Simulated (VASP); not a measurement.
# Si (a cell with a defect) in VASP: notebook

Runs on Si (a cell with a defect). Level: PBE+D3(BJ). Tasks: relaxation of the atoms.

Program: VASP 6.6.1. These are calculated values, not measurements. Logs are shortened: lines on timing, memory, paths and dates and some standing lists are left out, and cuts for length are marked.

## 1. The cell of the first run

The cell holds a defect, 17 atoms: a = 7.679 Å, b = 7.679 Å, c = 7.679 Å, α = 60.00°, β = 60.00°, γ = 60.00°.

## 2. Relaxation of the atoms, PBE+D3(BJ)

Input file INCAR:

```
ALGO = Normal
EDIFF = 1E-6
EDIFFG = -0.03
ENCUT = 520
GGA = PE
IBRION = 2
ISIF = 2
ISMEAR = 0
IVDW = 12
LASPH = True
LCHARG = False
LREAL = Auto
LWAVE = False
NELM = 80
NSW = 80
PREC = Accurate
SIGMA = 0.02
```

Input file KPOINTS:

```
k-points
0
Gamma
  2 2 2
```

Input file POSCAR:

```
Si
1.0
    0.0000000000      5.4300000000      5.4300000000
    5.4300000000      0.0000000000      5.4300000000
    5.4300000000      5.4300000000      0.0000000000
Si
17
Direct
    0.0000000000      0.0000000000      0.0000000000
    0.1250000000      0.1250000000      0.1250000000
    0.0000000000      0.0000000000      0.5000000000
    0.1250000000      0.1250000000      0.6250000000
    0.0000000000      0.5000000000      0.0000000000
    0.1250000000      0.6250000000      0.1250000000
    0.0000000000      0.5000000000      0.5000000000
    0.1250000000      0.6250000000      0.6250000000
    0.5000000000      0.0000000000      0.0000000000
    0.6250000000      0.1250000000      0.1250000000
    0.5000000000      0.0000000000      0.5000000000
    0.6250000000      0.1250000000      0.6250000000
    0.5000000000      0.5000000000      0.0000000000
    0.6250000000      0.6250000000      0.1250000000
    0.5000000000      0.5000000000      0.5000000000
    0.6250000000      0.6250000000      0.6250000000
    0.7416902600      0.7637942600      0.7425416900
```

Potentials or basis: VASP PAW PBE potentials, release 64 (Si).

The run is started by

```console
$ cat potpaw_PBE.64/Si/POTCAR > POTCAR
$ mpirun -np 1 vasp_std > vasp.out
```

OUTCAR:

```text
EDIFF = 1E-6
   EDIFFG = -0.03
   ENCUT = 520
   GGA = PE
   IBRION = 2
   ISIF = 2
   ISMEAR = 0
   IVDW = 12
   LASPH = True
   LREAL = Auto
   NELM = 80
   NSW = 80
   PREC = Accurate
 IVDW          = 12

 ion  position               nearest neighbor table
   1  0.000  0.000  0.000-   2 2.35   4 2.35   6 2.35  10 2.35
   2  0.125  0.125  0.125-   1 2.35   3 2.35   5 2.35   9 2.35
   3  0.000  0.000  0.500-   2 2.35   4 2.35   8 2.35  12 2.35  17 2.69
   4  0.125  0.125  0.625-   1 2.35   3 2.35   7 2.35  11 2.35
   5  0.000  0.500  0.000-   2 2.35   6 2.35   8 2.35  14 2.35  17 2.80
   6  0.125  0.625  0.125-   1 2.35   5 2.35   7 2.35  13 2.35
   7  0.000  0.500  0.500-   4 2.35   6 2.35   8 2.35  16 2.35  17 2.75
   8  0.125  0.625  0.625-   3 2.35   5 2.35   7 2.35  15 2.35  17 2.40
   9  0.500  0.000  0.000-   2 2.35  10 2.35  12 2.35  14 2.35  17 2.68
  10  0.625  0.125  0.125-   1 2.35   9 2.35  11 2.35  13 2.35
  11  0.500  0.000  0.500-   4 2.35  10 2.35  12 2.35  16 2.35  17 2.63
  12  0.625  0.125  0.625-  17 2.27   9 2.35  11 2.35  15 2.35   3 2.35
  13  0.500  0.500  0.000-   6 2.35  10 2.35  14 2.35  16 2.35  17 2.75
  14  0.625  0.625  0.125-   5 2.35   9 2.35  13 2.35  15 2.35  17 2.40
  15  0.500  0.500  0.500-   8 2.35  12 2.35  14 2.35  16 2.35
  16  0.625  0.625  0.625-  17 2.34  11 2.35  13 2.35  15 2.35   7 2.35
  17  0.742  0.764  0.743-  12 2.27  16 2.34  14 2.40   8 2.40  11 2.63   9 2.68   3 2.69  13 2.75
                             7 2.75   5 2.80

  LATTYP: Found a face centered cubic cell.
 ALAT       =    10.8600000000

  Lattice vectors:

 A1 = (   0.0000000000,   5.4300000000,   5.4300000000)
 A2 = (   5.4300000000,   0.0000000000,   5.4300000000)
 A3 = (   5.4300000000,   5.4300000000,   0.0000000000)

Analysis of symmetry for initial positions (statically):
=====================================================================
 Subroutine PRICEL returns:
 Original cell was already a primitive cell.

 Routine SETGRP: Setting up the symmetry group for a
 face centered cubic supercell.

 Subroutine GETGRP returns: Found  1 space group operations
 (whereof  1 operations were pure point group operations)
 out of a pool of 48 trial point group operations.

The static configuration has the point symmetry C_1 .

Analysis of symmetry for dynamics (positions and initial velocities):
=====================================================================
 Subroutine PRICEL returns:
 Original cell was already a primitive cell.

 Routine SETGRP: Setting up the symmetry group for a
 face centered cubic supercell.

 Subroutine GETGRP returns: Found  1 space group operations
 (whereof  1 operations were pure point group operations)
 out of a pool of 48 trial point group operations.

The dynamic configuration has the point symmetry C_1 .

 Subroutine INISYM returns: Found  1 space group operations
 (whereof  1 operations are pure point group operations),
 and found     1 'primitive' translations

----------------------------------------------------------------------------------------

                                     Primitive cell

  volume of cell :     320.2060

  direct lattice vectors                    reciprocal lattice vectors
     0.000000000  5.430000000  5.430000000    -0.092081031  0.092081031  0.092081031
     5.430000000  0.000000000  5.430000000     0.092081031 -0.092081031  0.092081031
     5.430000000  5.430000000  0.000000000     0.092081031  0.092081031 -0.092081031

  length of vectors
     7.679179644  7.679179644  7.679179644     0.159489025  0.159489025  0.159489025

  position of ions in fractional coordinates (direct lattice)
     0.000000000  0.000000000  0.000000000
     0.125000000  0.125000000  0.125000000
     0.000000000  0.000000000  0.500000000
     0.125000000  0.125000000  0.625000000
     0.000000000  0.500000000  0.000000000
     0.125000000  0.625000000  0.125000000
[... 9 lines left out ...]
     0.625000000  0.625000000  0.625000000
     0.741690260  0.763794260  0.742541690

  ion indices of the primitive-cell ions
   primitive index   ion index
                 1           1
                 2           2
                 3           3
                 4           4
                 5           5
                 6           6
[... 9 lines left out ...]
                16          16
                17          17

----------------------------------------------------------------------------------------

 KPOINTS: k-points

Automatic generation of k-mesh.
 Grid dimensions read from file:
 generate k-points for:    2    2    2

 Generating k-lattice:

  Cartesian coordinates                     Fractional coordinates (reciprocal lattice)
    -0.046040516  0.046040516  0.046040516     0.500000000  0.000000000  0.000000000
     0.046040516 -0.046040516  0.046040516     0.000000000  0.500000000  0.000000000
     0.046040516  0.046040516 -0.046040516     0.000000000  0.000000000  0.500000000

  Length of vectors
     0.079744512  0.079744512  0.079744512

  Shift w.r.t. Gamma in fractional coordinates (k-lattice)
     0.000000000  0.000000000  0.000000000

 Subroutine IBZKPT returns following result:
 ===========================================

 Found      8 irreducible k-points:

 Following reciprocal coordinates:
            Coordinates               Weight
  0.000000  0.000000  0.000000      1.000000
  0.500000  0.000000  0.000000      1.000000
  0.000000  0.500000  0.000000      1.000000
  0.000000  0.000000  0.500000      1.000000
  0.500000  0.500000  0.500000      1.000000
  0.500000  0.500000  0.000000      1.000000
  0.000000  0.500000  0.500000      1.000000
  0.500000  0.000000  0.500000      1.000000
   k-points           NKPTS =      8   k-points in BZ     NKDIM =      8   number of bands    NBANDS=     43
   number of dos      NEDOS =    301   number of ions     NIONS =     17
   total plane-waves  NPLWV = 216000
   dimension x,y,z NGX =    60 NGY =   60 NGZ =   60
   dimension x,y,z NGXF=   120 NGYF=  120 NGZF=  120
   ions per type =              17
   NGX,Y,Z   is equivalent  to a cutoff of  12.99, 12.99, 12.99 a.u.
   NGXF,Y,Z  is equivalent  to a cutoff of  25.98, 25.98, 25.98 a.u.
 SYSTEM =  unknown system
   PREC   = accura    normal or accurate (medium, high low for compatibility)
   ISTART =      0    job   : 0-new  1-cont  2-samecut
   ICHARG =      2    charge: 1-file 2-atom 10-const
   ISPIN  =      1    spin polarized calculation?
   LNONCOLLINEAR =      F non collinear calculations
   LSORBIT =      F    spin-orbit coupling
   LASPH  =      T    aspherical Exc in radial PAW
   ENCUT  =  520.0 eV  38.22 Ry    6.18 a.u.  14.28 14.28 14.28*2*pi/ulx,y,z
   NELM   =     80;   NELMIN=  2; NELMDL= -5     # of ELM steps
   EDIFF  = 0.1E-05   stopping-criterion for ELM
   LREAL  =      T    real-space projection
   EDIFFG = -.3E-01   stopping-criterion for IOM
   NSW    =     80    number of steps for IOM
   IBRION =      2    ionic relax: 0-MD 1-quasi-New 2-CG
   NFREE  =      1    steps in history (QN), initial steepest desc. (CG)
   ISIF   =      2    stress and relaxation
   ISYM   =      2    0-nonsym 1-usesym 2-fastsym
   POTIM  = 0.5000    time-step for ionic-motion
   TEBEG  =    0.0;   TEEND  =   0.0 temperature during run
   PSTRESS=    0.0 pullay stress
   NELECT =      68.0000    total number of electrons
   NUPDOWN=      -1.0000    fix difference up-down
   EMIN   =  10.00;   EMAX   =-10.00  energy-range for DOS
   EFERMI =   0.00;   METHOD = LEGACY
   ISMEAR =     0;   SIGMA  =   0.02  broadening in eV -4-tet -1-fermi 0-gaus
   EFERMI_NEDOS =   21; number of points for ismear=-14 and -15
   IALGO  =     38    algorithm
   IMIX   =      4    mixing-type and parameters
     AMIX     =   0.40;   BMIX     =  1.00
     AMIX_MAG =   1.60;   BMIX_MAG =  1.00
  volume/ion in A,a.u.               =      18.84       127.11
  Fermi-wavevector in a.u.,A,eV,Ry     =   0.976715  1.845724 12.979587  0.953973
  Thomas-Fermi vector in A             =   2.107356
   LORBIT       =      0    0 simple, 1 ext, 2 COOP (PROOUT), +10 PAW based schemes
   GGA     = PE    functional components
   LHFCALC =     F    Hartree Fock is set to
   AEXX    =    0.0000 exact exchange contribution
   IVDW    =    12    specifies the selected vdW correction
   LEPSILON=     F    determine dielectric tensor
   LRPA    =     F    only Hartree local field effects (RPA)
 conjugate gradient relaxation of ions
 non-spin polarized calculation
 Gauss-broadening in eV      SIGMA  =   0.02
  energy-cutoff  :      520.00
  volume of cell :      320.21
 maximum number of plane-waves:      8646
 NGX is ok and might be reduce to    60
   NGX = 29   NGY = 29   NGZ = 29

--------------------------------------- Ionic step        1  -------------------------------------------

 number of electron      68.0000004 magnetization

 Free energy of the ion-electron system (eV)
  ---------------------------------------------------
  ext. energy  EPLUGINS =         0.00000000
  ---------------------------------------------------
  free energy    TOTEN  =       -87.82427280 eV

  energy without entropy =      -87.82049326  energy(sigma->0) =      -87.82238303

------------------------ aborting loop because EDIFF is reached ----------------------------------------

 Edisp (eV)   -5.64472

 E8    (eV) :    -2.3351

  FORCE on cell =-STRESS in cart. coord.  units (eV):
  Direction    XX          YY          ZZ          XY          YZ          ZX
  --------------------------------------------------------------------------------------
  -------------------------------------------------------------------------------------
  Total       5.81493     5.98233     5.80559    -0.43422    -0.48727     1.10799
  in kB      29.09547    29.93308    29.04873    -2.17266    -2.43809     5.54394
  external pressure =       29.36 kB  Pullay stress =        0.00 kB
[... 366 lines left out ...]
  energy  without entropy=      -93.6286096117  energy(sigma->0) =      -93.63053755

--------------------------------------- Ionic step        8  -------------------------------------------

 number of electron      68.0000000 magnetization

 Free energy of the ion-electron system (eV)
  ---------------------------------------------------
  ext. energy  EPLUGINS =         0.00000000
  ---------------------------------------------------
  free energy    TOTEN  =       -87.98945913 eV

  energy without entropy =      -87.98560286  energy(sigma->0) =      -87.98753099

 E-fermi :   6.9198     XC(G=0):  -9.6742

 val. band max:        6.6883869499   @ k =   0.0000   0.0000   0.0000
 cond. band min:       6.9257884584   @ k =   0.5000   0.5000   0.0000
 fundamental gap:      0.2374015086
 Fermi energy:         6.9198304768

 k-point     1 :       0.0000    0.0000    0.0000
  band No.  band energies     occupation
      1      -6.3192      2.00000
      2      -3.7751      2.00000
      3      -3.6305      2.00000
      4      -3.6275      2.00000
      5      -3.6263      2.00000
      6      -2.8047      2.00000
[... 405 lines left out ...]
  FREE ENERGIE OF THE ION-ELECTRON SYSTEM (eV)
  ---------------------------------------------------
  free  energy   TOTEN  =       -93.6328225017 eV

  energy  without entropy=      -93.6289662362  energy(sigma->0) =      -93.63089437

 reached required accuracy - stopping structural energy minimisation
```

It took 7.2 min on 1 thread of AMD EPYC 9R45 (Zen 5), shared host; peak memory 0.51 GiB.

What came out:

* Free energy: -93.6328 eV
* Energy gained by relaxing: 9.6 meV/atom
* Ionic steps: 8
* Pressure after relaxing: 2.4 GPa
* Largest force after relaxing: 0.024 eV/Å
* Band gap on the k mesh: zero (bands 34 and 35 overlap by 0.26 eV)
* Dispersion energy per atom: -0.332 eV

Forces in eV/Å, atoms in the order of the input:
```
Si   0.002 -0.004  0.002
Si   0.001  0.002  0.001
Si   0.009 -0.006 -0.008
Si  -0.003 -0.002  0.003
Si   0.000 -0.013 -0.001
Si  -0.002  0.003 -0.002
Si   0.011 -0.004 -0.006
Si  -0.013  0.006  0.019
Si  -0.008 -0.006  0.008
Si   0.003 -0.003 -0.003
Si   0.002  0.006  0.003
Si  -0.006  0.000 -0.007
Si  -0.006 -0.003  0.011
Si   0.019  0.006 -0.013
Si  -0.005  0.012 -0.003
Si   0.001 -0.013  0.001
Si  -0.007  0.018 -0.006
```

The path:
```tsv
step	energy change (eV)	largest force (eV/Å)	pressure (GPa)
1	0.0000	1.5344	2.94
2	-0.1538	0.3177	2.40
3	-0.1538	0.3129	2.40
4	-0.1615	0.1231	2.37
5	-0.1615	0.1247	2.37
6	-0.1630	0.0745	2.38
7	-0.1635	0.0388	2.39
8	-0.1638	0.0236	2.39
```

Final structure:
```cif
data_structure
_symmetry_space_group_name_H-M 'P 1'
_symmetry_Int_Tables_number 1
_cell_length_a 7.6792
_cell_length_b 7.6792
_cell_length_c 7.6792
_cell_angle_alpha 60.000
_cell_angle_beta 60.000
_cell_angle_gamma 60.000
_cell_volume 320.21
loop_
_atom_site_label
_atom_site_type_symbol
_atom_site_fract_x
_atom_site_fract_y
_atom_site_fract_z
_atom_site_occupancy
Si1 Si 0.00011 0.99983 0.00010 1
Si2 Si 0.12449 0.12473 0.12449 1
Si3 Si 0.00244 0.00372 0.49690 1
Si4 Si 0.12441 0.12464 0.62644 1
Si5 Si 0.00287 0.49713 0.00292 1
Si6 Si 0.12455 0.62619 0.12456 1
Si7 Si 0.00271 0.49706 0.49696 1
Si8 Si 0.12942 0.62366 0.62341 1
Si9 Si 0.49690 0.00370 0.00246 1
Si10 Si 0.62645 0.12463 0.12441 1
Si11 Si 0.49684 0.00353 0.49685 1
Si12 Si 0.62184 0.13448 0.62183 1
Si13 Si 0.49695 0.49705 0.00274 1
Si14 Si 0.62334 0.62360 0.12961 1
Si15 Si 0.49801 0.50327 0.49823 1
Si16 Si 0.62266 0.62284 0.62267 1
Si17 Si 0.74771 0.75373 0.74796 1
```

Caveat: the k points lie up to 0.50 Å⁻¹ apart.

## 3. Relaxation of the atoms, PBE+D3(BJ)

Input file INCAR:

```
PREC = Accurate
ENCUT = 520
EDIFF = 1E-7
ISMEAR = 0
SIGMA = 0.02
LREAL = Auto
LASPH = True
NELM = 80
ALGO = Normal
ISIF = 2
LWAVE = False
LCHARG = False
GGA = PE
IVDW = 12
IBRION = 2
NSW = 80
EDIFFG = -0.03
```

Input file KPOINTS:

```
regular mesh
0
Gamma
  2 2 2
```

Changes to POSCAR since step 2:

```diff
@@ -24,2 +24,2 @@
     0.6250000000      0.6250000000      0.6250000000
-    0.7416902600      0.7637942600      0.7425416900
+    0.8667630000      0.3701482000      0.8814676000
```

Potentials or basis: VASP PAW PBE potentials, release 64 (Si).

The run is started by

```console
$ cat potpaw_PBE.64/Si/POTCAR > POTCAR
$ mpirun -np 1 vasp_std > vasp.out
```

Wall time 12 min (1 thread of Oxide Virtual Turin-like, shared host); peak memory 0.51 GiB.

It converged, with:

```
Free energy                  : -93.6329 eV
Energy gained by relaxing    : 8.3 meV/atom
Ionic steps                  : 7
Pressure after relaxing      : 2.4 GPa
Largest force after relaxing : 0.025 eV/Å
Band gap on the k mesh       : zero (bands 34 and 35 overlap by 0.25 eV)
Dispersion energy per atom   : -0.332 eV
```

Forces in eV/Å, atoms in the order of the input:
```
Si  -0.001  0.001 -0.018
Si  -0.012 -0.010 -0.005
Si   0.005 -0.005  0.001
Si   0.010  0.012 -0.005
Si   0.018  0.015  0.003
Si   0.000  0.000  0.015
Si  -0.015 -0.018  0.003
Si  -0.001  0.001 -0.008
Si   0.008  0.009  0.001
Si   0.003 -0.003  0.012
Si  -0.009 -0.008  0.001
Si  -0.001  0.001  0.002
Si  -0.004  0.004 -0.011
Si  -0.010 -0.015 -0.009
Si  -0.003  0.003  0.004
Si   0.014  0.010 -0.009
Si  -0.001  0.002  0.025
```

Step by step:
| step | energy change (eV) | largest force (eV/Å) | pressure (GPa) |
| --- | --- | --- | --- |
| 1 | 0.0000 | 1.2254 | 2.91 |
| 2 | -0.1358 | 0.2000 | 2.41 |
| 3 | -0.1361 | 0.2058 | 2.39 |
| 4 | -0.1405 | 0.0986 | 2.38 |
| 5 | -0.1406 | 0.1038 | 2.38 |
| 6 | -0.1416 | 0.0499 | 2.39 |
| 7 | -0.1418 | 0.0250 | 2.40 |

Final structure:
```cif
data_structure
_symmetry_space_group_name_H-M 'P 1'
_symmetry_Int_Tables_number 1
_cell_length_a 7.6792
_cell_length_b 7.6792
_cell_length_c 7.6792
_cell_angle_alpha 60.000
_cell_angle_beta 60.000
_cell_angle_gamma 60.000
_cell_volume 320.21
loop_
_atom_site_label
_atom_site_type_symbol
_atom_site_fract_x
_atom_site_fract_y
_atom_site_fract_z
_atom_site_occupancy
Si1 Si 0.00261 0.99256 0.00242 1
Si2 Si 0.12796 0.12179 0.12809 1
Si3 Si 0.99880 0.00023 0.50048 1
Si4 Si 0.12796 0.12179 0.62215 1
Si5 Si 0.00159 0.50160 0.00154 1
Si6 Si 0.12299 0.62377 0.12660 1
Si7 Si 0.00161 0.50161 0.49523 1
Si8 Si 0.12786 0.62790 0.62212 1
Si9 Si 0.50038 0.00044 0.99849 1
Si10 Si 0.62176 0.12189 0.12817 1
Si11 Si 0.50038 0.00044 0.50069 1
Si12 Si 0.62509 0.12506 0.62492 1
Si13 Si 0.49173 0.50289 0.00269 1
Si14 Si 0.62170 0.62802 0.12811 1
Si15 Si 0.50021 0.49874 0.50052 1
Si16 Si 0.62170 0.62802 0.62217 1
Si17 Si 0.87241 0.37340 0.87706 1
```

Levels at points of the mesh, in eV from the Fermi level:
| k point | band 31 | band 32 | band 33 | band 34 | band 35 | band 36 | band 37 | band 38 |
| --- | --- | --- | --- | --- | --- | --- | --- | --- |
| (0.00, 0.00, 0.00) | -0.83 | -0.83 | -0.83 | -0.26 | -0.25 | -0.24 | 0.08 | 0.08 |
| (0.50, 0.00, 0.00) | -1.58 | -1.44 | -1.44 | -0.35 | 0.52 | 0.54 | 0.88 | 0.89 |
| (0.00, 0.50, 0.00) | -1.58 | -1.44 | -1.44 | -0.35 | 0.52 | 0.54 | 0.89 | 0.89 |
| (0.00, 0.00, 0.50) | -1.57 | -1.44 | -1.44 | -0.35 | 0.52 | 0.54 | 0.89 | 0.89 |
| (0.50, 0.50, 0.50) | -1.57 | -1.44 | -1.44 | -0.35 | 0.52 | 0.54 | 0.89 | 0.89 |
| (0.50, 0.50, 0.00) | -2.03 | -1.90 | -1.00 | 0.01 | 0.71 | 1.01 | 1.02 | 1.14 |
| (0.00, 0.50, 0.50) | -2.03 | -1.90 | -1.00 | 0.01 | 0.70 | 1.02 | 1.02 | 1.14 |
| (0.50, 0.00, 0.50) | -2.03 | -1.90 | -1.00 | 0.01 | 0.70 | 1.02 | 1.02 | 1.14 |

Caveat: the k points lie up to 0.50 Å⁻¹ apart.

The gap in the log of VASP goes by the Fermi energy; the results here count the filled bands.